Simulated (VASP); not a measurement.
Take SnO (litharge), without spin-orbit terms, in VASP with PAW potentials, and its band gap. Without a dispersion term in the relaxation, distances and binding between the weakly bound layers, chains or molecules are unreliable, and so is what depends on them.

Task: One run gives 0 (metallic) eV. Which level is it?
A. r2SCAN (own cell)
B. optB88-vdW (own cell)
C. PBE (own cell)
D. PBE-D3(BJ) (own cell)

Result: D, PBE-D3(BJ) (own cell).  Its relaxed cell has the shortest c axis of the four (4.74 Å, against 5.03 Å in PBE, which gives a gap of 0.43 eV), and the gap of SnO shrinks as the layers come closer.

Only levels that ran to the end are used. Left out are those held back, those with too coarse a band path, GW runs whose mesh misses a band edge, hybrids' fits of cells that aren't cubic and levels without matching references; a question may draw on a part of the rest.

The compound is SnO in the litharge structure.
